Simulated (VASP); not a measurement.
These are PBE GGA, VASP's PBE PAW potentials (set 64) (plane waves; VASP 6.6.1) values and carry that method's errors.

VASP ran on this input.

**INCAR**
```
# general
SYSTEM  = CdS
PREC    = Accurate
ENCUT   = 300
LREAL   = .FALSE.
LASPH   = .TRUE.

# electronic loop
EDIFF   = 1E-6
NELM    = 100
ALGO    = Normal
LMAXMIX = 4

# smearing
ISMEAR  = 1
SIGMA   = 0.2

# functional
GGA     = PE

# ions
ISIF    = 2

# output
LWAVE   = .FALSE.
LCHARG  = .FALSE.
```

File POSCAR:
```
CdS
1.0
  4.1387150000   0.0000000000   0.0000000000
 -2.0693580000   3.5842330000   0.0000000000
  0.0000000000   0.0000000000  13.5490930000
Cd S
4 4
Cart
  0.0832460959   0.1261578331  -0.0691003743
  0.0256186381   0.0558638555   6.7873368438
  2.0551987992   1.1236140347  10.2485610434
  0.0056283320   2.2966546425   3.3125364530
 -0.0250061096  -0.0461290787  11.0547862733
 -0.0680342448  -0.1554732748   4.2639944108
  2.0607674092   1.3466070908   7.5401109018
  0.0012930107   2.4211744811   0.9134121046
```

KPOINTS:
```
Automatic mesh
0
Gamma
6 6 2
0 0 0
```

POTCAR, in this order: Cd S (PBE.64 set). Program: vasp_std.

Output of the run:

**OSZICAR**
```
       N       E                     dE             d eps       ncg     rms          rms(c)
DAV:   1     0.378786991934E+03    0.37879E+03   -0.26654E+04  3480   0.997E+02
DAV:   2    -0.448752612286E+01   -0.38327E+03   -0.37672E+03  3902   0.299E+02
DAV:   3    -0.261832228530E+02   -0.21696E+02   -0.21604E+02  4039   0.702E+01
DAV:   4    -0.264626555337E+02   -0.27943E+00   -0.27901E+00  4061   0.793E+00
DAV:   5    -0.264678044567E+02   -0.51489E-02   -0.51476E-02  3972   0.102E+00    0.171E+01
DAV:   6    -0.242357605411E+02    0.22320E+01   -0.52614E+00  4253   0.169E+01    0.133E+01
DAV:   7    -0.242280729430E+02    0.76876E-02   -0.25348E+00  3957   0.708E+00    0.404E+00
DAV:   8    -0.241737732726E+02    0.54300E-01   -0.53674E-01  3806   0.496E+00    0.106E+00
DAV:   9    -0.241738516612E+02   -0.78389E-04   -0.61924E-02  3869   0.231E+00    0.371E-01
DAV:  10    -0.241730992094E+02    0.75245E-03   -0.59746E-03  4040   0.749E-01    0.185E-01
DAV:  11    -0.241733679404E+02   -0.26873E-03   -0.86341E-04  3949   0.142E-01    0.703E-02
DAV:  12    -0.241734726065E+02   -0.10467E-03   -0.32715E-04  3936   0.123E-01    0.389E-02
DAV:  13    -0.241734765285E+02   -0.39220E-05   -0.60382E-05  3833   0.563E-02    0.890E-03
DAV:  14    -0.241734803133E+02   -0.37848E-05   -0.89418E-06  3417   0.136E-02    0.605E-03
DAV:  15    -0.241734808733E+02   -0.56001E-06   -0.17334E-06  2871   0.743E-03
   1 F= -.24173481E+02 E0= -.24174622E+02  d E =0.342432E-02
```

**OUTCAR**
```
------------------------ aborting loop because EDIFF is reached ----------------------------------------
  FORCE on cell =-STRESS in cart. coord.  units (eV):
  Direction    XX          YY          ZZ          XY          YZ          ZX
  --------------------------------------------------------------------------------------
  Total        2.1809225      3.6610097      4.4712191      0.2281598      0.1273411      0.7506043
  in kB       17.3851656     29.1836412     35.6422045      1.8187694      1.0150965      5.9834220
  external PRESSURE =      27.4036704 kB  Pullay stress =       0.0000000 kB
  volume of cell :      200.99
      direct lattice vectors                 reciprocal lattice vectors
     4.138715000  0.000000000  0.000000000     0.241620890  0.139499893  0.000000000
    -2.069358000  3.584233000  0.000000000     0.000000000  0.278999719  0.000000000
     0.000000000  0.000000000 13.549093000     0.000000000  0.000000000  0.073805678
  FREE ENERGIE OF THE ION-ELECTRON SYSTEM (eV)
  ---------------------------------------------------
  free  energy   TOTEN  =       -24.1734808733 eV

  energy  without entropy=      -24.1769051972  energy(sigma->0) =      -24.17462231
```
(Selected blocks of OUTCAR.)

At this cut-off the stress carries a Pulay error, which pulls relaxed volumes low.

The structure was generated: CdS was put into an ordered model structure, which need not be its known phase. The cell was not relaxed at this level.
